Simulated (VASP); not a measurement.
TlRu:

```
Tl Ru
1.0
     3.65845    0.00000    0.00000
    -1.82923    3.16831    0.00000
     0.00000    0.00000    3.71522
Tl Ru
1 1
Direct
  0.00000 0.00000 0.50000
  0.66667 0.33333 0.00000
```

The cell was built by a generator and needn't be a form met in nature.

- Program: VASP 6.6.1
- Task: relaxation of cell and atoms
- Functional: PBE
- Potentials or basis: VASP PAW PBE potentials, release 64 (Tl_d, Ru_pv)
- Cutoff: 600 eV
- k mesh: 8 × 8 × 7
- Occupations: methfessel-paxton, width 0.1 eV
- Spin: no spin polarisation

At the start: pressure -6.1 GPa; volume 21.53 Å³/atom.

Question: How do energy, volume and symmetry change on relaxing?

Answer: Over 15 steps the energy falls by 225.0 meV/atom and the volume is 18.53 Å³/atom (-13.9 %); space group P-6m2 (No. 187, to 0.05 Å).

Step by step:
| step | energy change (eV) | largest force (eV/Å) | pressure (GPa) | volume (Å³) |
| --- | --- | --- | --- | --- |
| 1 | 0.0000 | 0.0000 | -6.10 | 43.06 |
| 2 | -0.0400 | 0.0000 | 7.31 | 38.14 |
| 3 | -0.0705 | 0.0000 | 1.15 | 39.97 |
| 4 | -0.1355 | 0.0000 | 1.01 | 39.47 |
| 5 | -0.3574 | 0.0000 | 1.69 | 37.63 |
| 6 | 0.1533 | 0.0000 | 22.21 | 32.75 |
| 7 | -0.4180 | 0.0000 | 2.85 | 36.79 |
| 8 | -0.4097 | 0.0000 | 6.35 | 35.40 |
| 9 | -0.4357 | 0.0000 | 4.18 | 36.12 |
| 10 | -0.3614 | 0.0000 | -7.49 | 39.29 |
| 11 | -0.4494 | 0.0000 | 0.19 | 36.99 |
| 12 | -0.4495 | 0.0000 | 0.35 | 36.95 |
| 13 | -0.4495 | 0.0000 | 0.41 | 36.93 |
| 14 | -0.4500 | 0.0000 | 0.00 | 37.10 |
| 15 | -0.4500 | 0.0000 | 0.06 | 37.06 |

Final structure:
```
Tl Ru
1.0
     3.13225    0.00000    0.00000
    -1.56612    2.71261    0.00000
     0.00000    0.00000    4.36200
Tl Ru
1 1
Direct
  0.00000 0.00000 0.50000
  0.66667 0.33333 0.00000
```

Cost: the PBE cell relaxation behind this (2 atoms in its input) took 3.7 min (wall time) on one MPI rank of AMD EPYC 7R13 (Zen 3). Command: `mpirun -np 1 vasp_std > vasp.out`. The host was shared, so the time is rough.
